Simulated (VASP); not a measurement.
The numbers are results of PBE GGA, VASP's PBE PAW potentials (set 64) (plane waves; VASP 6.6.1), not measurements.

Input for VASP

### INCAR
```
ALGO = Normal
EDIFF = 1E-7
ENCUT = 480
GGA = PE
ISIF = 2
ISMEAR = 1
LASPH = .TRUE.
LCHARG = .FALSE.
LMAXMIX = 4
LREAL = .FALSE.
LWAVE = .FALSE.
NELM = 100
PREC = Accurate
SIGMA = 0.1
SYSTEM = Rb
```

### KPOINTS
```
Regular mesh
0
G
 8 8 8
```

**POSCAR**
```
Rb
4.9206480
 -0.5778302073   0.5763892342   0.5778302073
  0.5749482611  -0.5763892342   0.5749482611
  0.5778302073   0.5763892342  -0.5778302073
Rb
1
Cartesian
  0.0000000000   0.0000000000   0.0000000000
```

POTCAR, in this order: Rb_sv (PBE.64 set). Program: vasp_std.

Output

File OSZICAR:
```
       N       E                     dE             d eps       ncg     rms          rms(c)
DAV:   1     0.451949424216E+02    0.45195E+02   -0.32044E+03  1520   0.767E+02
DAV:   2     0.154886714589E+01   -0.43646E+02   -0.43239E+02  1640   0.139E+02
DAV:   3    -0.863249870114E+00   -0.24121E+01   -0.24088E+01  2032   0.375E+01
DAV:   4    -0.927261495250E+00   -0.64012E-01   -0.63900E-01  2456   0.514E+00
DAV:   5    -0.927906946360E+00   -0.64545E-03   -0.64532E-03  2376   0.389E-01    0.122E+00
DAV:   6    -0.928484842750E+00   -0.57790E-03   -0.17714E-03  2512   0.289E-01    0.734E-01
DAV:   7    -0.929407571203E+00   -0.92273E-03   -0.33328E-03  2000   0.396E-01    0.450E-02
DAV:   8    -0.929521625322E+00   -0.11405E-03   -0.12428E-04  2264   0.108E-01    0.156E-02
DAV:   9    -0.929529743681E+00   -0.81184E-05   -0.66608E-06  2576   0.226E-02    0.440E-03
DAV:  10    -0.929529313264E+00    0.43042E-06   -0.27762E-06  2368   0.107E-02    0.926E-04
DAV:  11    -0.929529346770E+00   -0.33506E-07   -0.57065E-08  1896   0.200E-03
   1 F= -.92952935E+00 E0= -.92904741E+00  d E =-.144582E-02
```

**OUTCAR**
```
------------------------ aborting loop because EDIFF is reached ----------------------------------------
  FORCE on cell =-STRESS in cart. coord.  units (eV):
  Direction    XX          YY          ZZ          XY          YZ          ZX
  --------------------------------------------------------------------------------------
  Total        0.0008668      0.0007015      0.0008668      0.0000000      0.0000000      0.0007542
  in kB        0.0152183      0.0123153      0.0152183      0.0000000      0.0000000      0.0132404
  external PRESSURE =       0.0142506 kB  Pullay stress =       0.0000000 kB
  volume of cell :       91.26
      direct lattice vectors                 reciprocal lattice vectors
    -2.843299054  2.836208533  2.843299054     0.000440732  0.176291692  0.176292793
     2.829118011 -2.836208533  2.829118011     0.176733525  0.000000000  0.176733525
     2.843299054  2.836208533 -2.843299054     0.176292793  0.176291692  0.000440732
 POSITION                                       TOTAL-FORCE (eV/Angst)
 -----------------------------------------------------------------------------------
      0.00000      0.00000      0.00000         0.000000      0.000000      0.000000
 -----------------------------------------------------------------------------------
    total drift:                               -0.000000     -0.000000      0.000000
  FREE ENERGIE OF THE ION-ELECTRON SYSTEM (eV)
  ---------------------------------------------------
  free  energy   TOTEN  =        -0.9295293468 eV

  energy  without entropy=       -0.9280835310  energy(sigma->0) =       -0.92904741
```
(Selected blocks of OUTCAR.)

The compound is Rb in the bcc structure. This cell was strained or had an atom moved on purpose.
